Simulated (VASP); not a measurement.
Level of theory: r2SCAN meta-GGA, VASP's PBE PAW potentials (set 64) (plane waves; VASP).

A VASP calculation is set up with these files.

**INCAR**
```
LMIXTAU = .TRUE.
LWAVE = .FALSE.
LCHARG = .FALSE.
LEFG = .TRUE.
ISMEAR = -5
LMAXMIX = 4
LASPH = .TRUE.   ! aspherical one-centre terms
ISIF = 2
EDIFF = 1E-7
ALGO = Normal
ENCUT = 400   ! plane-wave cut-off (eV)
NELM = 100   ! most electronic steps
PREC = Accurate
LREAL = .FALSE.   ! projection in real space or not
METAGGA = R2SCAN
LORBIT = 11   ! lm-projected
SYSTEM = ZrCl2
NEDOS = 601
```

**POSCAR**
```
ZrCl2
1
    1.7002672101     0.9816497464     6.6645871622
   -1.7002672101     0.9816497464     6.6645871622
    0.0000000000    -1.9632994928     6.6645871622
Zr Cl
1 2
Direct
  0.0000742439   0.0000742439   0.0000742439
  0.4191269883   0.4191269883   0.4191269883
  0.2476917680   0.2476917680   0.2476917680
```

File KPOINTS:
```
Automatic mesh
0
Gamma
9 9 9
0 0 0
```

### KPOINTS_OPT
```
k-points along high-symmetry lines
8
Line-mode
Reciprocal
  0.000000   0.000000   0.000000 ! GAMMA
 -0.500000  -0.500000  -0.500000 ! T

 -0.500000  -0.500000  -0.500000 ! T
 -0.500000  -0.181191  -0.818809 ! H_2

 -0.181191   0.181191  -0.500000 ! H_0
  0.000000   0.000000  -0.500000 ! L

  0.000000   0.000000  -0.500000 ! L
  0.000000   0.000000   0.000000 ! GAMMA

  0.000000   0.000000   0.000000 ! GAMMA
  0.000000   0.340596  -0.340596 ! S_0

 -0.340596   0.000000  -0.659404 ! S_2
 -0.500000   0.000000  -0.500000 ! F

 -0.500000   0.000000  -0.500000 ! F
  0.000000   0.000000   0.000000 ! GAMMA
```

POTCAR, in this order: Zr_sv Cl (PBE.64 set). Program: vasp_std.

Q: What will the output report for the number of irreducible k-points (NKPTS), number of bands (NBANDS), largest plane-wave count, number of space-group operations, FFT grid (NGX, NGY, NGZ)?

A: 
```json
{
  "number of irreducible k-points (NKPTS)": "85",
  "number of bands (NBANDS)": "17",
  "largest_plane_wave_count": "1242",
  "number_of_space_group_operations": "6",
  "FFT grid (NGX, NGY, NGZ)": "48 × 48 × 48"
}
```

The structure comes from a computed database's ZrCl2 entry (R3m); how it stands against other phases isn't given here. It was relaxed first.
